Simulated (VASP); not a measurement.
The input files of a VASP run:

### KPOINTS
```
K-points
0
gamma
  7 7 7
```

File POSCAR:
```
CsF
1
    0.0000000000     2.9092118177     2.9092118177
    2.9092118177     0.0000000000     2.9092118177
    2.9092118177     2.9092118177     0.0000000000
Cs F
1 1
Direct
  0.0000000000   1.0000000000   1.0000000000
  0.5000000000   0.5000000000   0.5000000000
```

INCAR:
```
LASPH = .TRUE.
LMAXMIX = 4
EDIFFG = -0.01
ISMEAR = 0   # Gaussian
LWAVE = .FALSE.
IBRION = 2   # conjugate gradients
NELM = 100
LREAL = .FALSE.   # projection in real space or not
LCHARG = .FALSE.
ENCUT = 520
NSW = 60   # most ionic steps
ISIF = 3   # ions, shape and volume
PREC = Accurate
SYSTEM = CsF
EDIFF = 1E-6
ALGO = Normal
SIGMA = 0.05   # width (eV)
```

POTCAR, in this order: Cs_sv F (LDA.64 set). Program: vasp_std.

Question: Write an equivalent input for the unnamed code.

Answer: One equivalent input (not run):
Unnamed-code input:
```yaml
crystal:
  lattice:
    - [0.0000000, 2.9092118, 2.9092118]
    - [2.9092118, 0.0000000, 2.9092118]
    - [2.9092118, 2.9092118, 0.0000000]
  atoms:
    - { symbol: Cs, position: [0.0000000, 1.0000000, 1.0000000] }
    - { symbol: F, position: [0.5000000, 0.5000000, 0.5000000] }
kpoints:
  mp_grid: { grid: [7, 7, 7] }
hamiltonian:
  xc: lda
  pseudopotentials: { kind: paw }
scf:
  occupations: { method: gaussian, width: 0.05 }
  max_iter: 100
relax:
  max_steps: 60
  f_tol: 0.01
  cell: {}
output: { forces: true, stress: true, eigenvalues: true }
```
What does not carry over: each code has its own PAW files, so the cut-off isn't converted (ENCUT is set for VASP's; basis.ecutwfc is left out, and the unnamed code then takes the one that its files recommend); the unnamed code stops its SCF on the density residual and VASP on the energy change (EDIFF); the unnamed code's lda is the Perdew-Wang form, while the LDA potentials of VASP carry Perdew-Zunger's.

The compound is CsF in the rock salt structure. It was relaxed first, which changed the volume by -9 %. The start is the result of an earlier pass.
